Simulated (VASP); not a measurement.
Given:

```
CELL_PARAMETERS angstrom
     10.93707     0.00000     0.00000
      0.00000    10.93707     0.00000
      0.00000     0.00000    10.93707
ATOMIC_POSITIONS crystal
  Si 0.50000 0.00000 0.00000
  Si 0.62500 0.12500 0.12500
  Si 0.75000 0.25000 0.00000
  Si 0.87500 0.37500 0.12500
  Si 0.75000 0.00000 0.25000
  Si 0.87500 0.12500 0.37500
  Si 0.00000 0.00000 0.00000
  Si 0.12500 0.12500 0.12500
  Si 0.25000 0.25000 0.00000
  Si 0.37751 0.37545 0.12185
  Si 0.50000 0.50000 0.00000
  Si 0.62500 0.62500 0.12500
  Si 0.75000 0.75000 0.00000
  Si 0.87500 0.87500 0.12500
  Si 0.25000 0.00000 0.25000
  Si 0.37813 0.12597 0.37459
  Si 0.50186 0.25453 0.25126
  Si 0.62057 0.37168 0.37634
  Si 0.75000 0.50000 0.25000
  Si 0.87500 0.62500 0.37500
  Si 0.50000 0.00000 0.50000
  Si 0.62500 0.12500 0.62500
  Si 0.75000 0.25000 0.50000
  Si 0.87500 0.37500 0.62500
  Si 0.75000 0.00000 0.75000
  Si 0.87500 0.12500 0.87500
  Si 0.00000 0.50000 0.00000
  Si 0.12500 0.62500 0.12500
  Si 0.25000 0.75000 0.00000
  Si 0.37500 0.87500 0.12500
  Si 0.00000 0.25000 0.25000
  Si 0.12562 0.37510 0.37506
  Si 0.24963 0.50040 0.25071
  Si 0.37072 0.62222 0.37282
  Si 0.50000 0.75000 0.25000
  Si 0.62500 0.87500 0.37500
  Si 0.00000 0.00000 0.50000
  Si 0.12500 0.12500 0.62500
  Si 0.24560 0.24642 0.49766
  Si 0.37826 0.37049 0.62154
  Si 0.49807 0.50037 0.49645
  Si 0.62500 0.62500 0.62500
  Si 0.75000 0.75000 0.50000
  Si 0.87500 0.87500 0.62500
  Si 0.25000 0.00000 0.75000
  Si 0.37500 0.12500 0.87500
  Si 0.50000 0.25000 0.75000
  Si 0.62500 0.37500 0.87500
  Si 0.75000 0.50000 0.75000
  Si 0.87500 0.62500 0.87500
  Si 0.00000 0.75000 0.25000
  Si 0.12500 0.87500 0.37500
  Si 0.00000 0.50000 0.50000
  Si 0.12500 0.62500 0.62500
  Si 0.25000 0.75000 0.50000
  Si 0.37500 0.87500 0.62500
  Si 0.00000 0.25000 0.75000
  Si 0.12500 0.37500 0.87500
  Si 0.25000 0.50000 0.75000
  Si 0.37500 0.62500 0.87500
  Si 0.50000 0.75000 0.75000
  Si 0.62500 0.87500 0.87500
  Si 0.00000 0.75000 0.75000
  Si 0.12500 0.87500 0.87500
  B  0.37300 0.37334 0.37745
```
Cell charge +2.

Computed with PBE GGA, VASP's PBE PAW potentials (set 64) (plane waves; VASP 6.6.1). Run with PREC = Normal, LREAL = Auto, ISYM = 0, NELECT = 257.0, EDIFF = 1E-5, 400 eV cut-off, 1×1×1 Γ-centred mesh, Gaussian smearing of 0.050 eV, potentials Si B. Starting moments (MAGMOM): 65*0.0154. The cell's moment is fixed (NUPDOWN = 1).

At this cut-off the stress carries a Pulay error, which pulls relaxed volumes low. The cell is charged, with a uniform compensating background. The supercell is sampled at Γ alone, which is coarse: total energies, pressure and levels can be off, energies of defects by several tenths of an eV.

Task: The ions are relaxed. What does this cell relax into?

Result: 
```
CELL_PARAMETERS angstrom
     10.93707     0.00000     0.00000
      0.00000    10.93707     0.00000
      0.00000     0.00000    10.93707
ATOMIC_POSITIONS crystal
  Si 0.49978 0.99989 0.99968
  Si 0.62575 0.12391 0.12398
  Si 0.74989 0.25002 0.99980
  Si 0.87521 0.37468 0.12412
  Si 0.74991 0.99987 0.24999
  Si 0.87505 0.12425 0.37467
  Si 0.99937 0.99980 0.99974
  Si 0.12467 0.12421 0.12373
  Si 0.24904 0.24926 0.99873
  Si 0.37515 0.37503 0.12130
  Si 0.50084 0.50116 0.99867
  Si 0.62581 0.62542 0.12398
  Si 0.75016 0.75054 0.99984
  Si 0.87527 0.87468 0.12431
  Si 0.24869 0.99902 0.24869
  Si 0.37525 0.12164 0.37424
  Si 0.49659 0.25411 0.25303
  Si 0.62853 0.37497 0.37469
  Si 0.75105 0.50125 0.24891
  Si 0.87530 0.62499 0.37466
  Si 0.50086 0.99921 0.50096
  Si 0.62621 0.12379 0.62539
  Si 0.75090 0.24920 0.50113
  Si 0.87525 0.37478 0.62496
  Si 0.75025 0.99959 0.75057
  Si 0.87516 0.12410 0.87470
  Si 0.99930 0.50037 0.99965
  Si 0.12422 0.62528 0.12405
  Si 0.24958 0.75011 0.99973
  Si 0.37512 0.87451 0.12400
  Si 0.99866 0.24901 0.24898
  Si 0.12255 0.37481 0.37420
  Si 0.25261 0.49751 0.25231
  Si 0.37482 0.62751 0.37437
  Si 0.50055 0.75126 0.24904
  Si 0.62553 0.87453 0.37462
  Si 0.99906 0.99964 0.50020
  Si 0.12363 0.12332 0.62611
  Si 0.25182 0.25208 0.49748
  Si 0.37517 0.37455 0.62712
  Si 0.49699 0.49756 0.49678
  Si 0.62557 0.62533 0.62548
  Si 0.74991 0.75018 0.50023
  Si 0.87505 0.87429 0.62520
  Si 0.24971 0.99968 0.75041
  Si 0.37515 0.12419 0.87443
  Si 0.50086 0.24895 0.75094
  Si 0.62559 0.37469 0.87439
  Si 0.74997 0.50030 0.75019
  Si 0.87500 0.62499 0.87458
  Si 0.99947 0.75058 0.25012
  Si 0.12485 0.87486 0.37469
  Si 0.99891 0.50106 0.50100
  Si 0.12447 0.62556 0.62526
  Si 0.24880 0.75136 0.50093
  Si 0.37516 0.87483 0.62484
  Si 0.99922 0.25033 0.75067
  Si 0.12488 0.37476 0.87466
  Si 0.24866 0.50113 0.75087
  Si 0.37523 0.62494 0.87435
  Si 0.49970 0.75067 0.75033
  Si 0.62569 0.87453 0.87468
  Si 0.99934 0.75055 0.75069
  Si 0.12490 0.87458 0.87476
  B  0.37331 0.37220 0.37888
```
Cell charge +2. The cell ends with 1.00 μB, on the first 30 sites 0.01 0.01 0.01 0.01 0.01 0.01 0.01 0.01 0.01 0.01 0.01 0.01 0.01 0.01 0.01 0.01 0.01 0.01 0.01 0.01 0.01 0.01 0.01 0.01 0.01 0.01 0.01 0.01 0.01 0.01 μB.

Task: How much energy does the relaxation gain?

Result: The energy (σ→0) changes by -3.8 meV/atom, in 13 ionic steps.

| step | E(σ→0) (eV) | max force (eV/Å) | pressure (GPa) | volume (Å³) |
|---|---|---|---|---|
| 1 | -355.4386 | 1.200 | -1.47 | 1308.29 |
| 2 | -355.6340 | 0.316 | -1.49 | 1308.29 |
| 3 | -355.6377 | 0.320 | -1.49 | 1308.29 |
| 4 | -355.6614 | 0.168 | -1.48 | 1308.29 |
| 5 | -355.6677 | 0.145 | -1.48 | 1308.29 |
| 6 | -355.6753 | 0.079 | -1.48 | 1308.29 |
| 7 | -355.6780 | 0.064 | -1.48 | 1308.29 |
| 8 | -355.6782 | 0.072 | -1.48 | 1308.29 |
| 9 | -355.6825 | 0.035 | -1.49 | 1308.29 |
| 10 | -355.6831 | 0.040 | -1.49 | 1308.29 |
| 11 | -355.6855 | 0.034 | -1.49 | 1308.29 |
| 12 | -355.6863 | 0.033 | -1.49 | 1308.29 |
| 13 | -355.6882 | 0.022 | -1.49 | 1308.29 |

The cell is a supercell with a defect, built from Si (diamond): B_i, charge +2. The moment is spread thinly over the silicon atoms: the unpaired hole sits in the host's valence band, not on the boron, so this is not a true localised +2 state of the defect. The boron starts and stays near the tetrahedral interstitial site; this is a local relaxation, and other arrangements may lie lower.
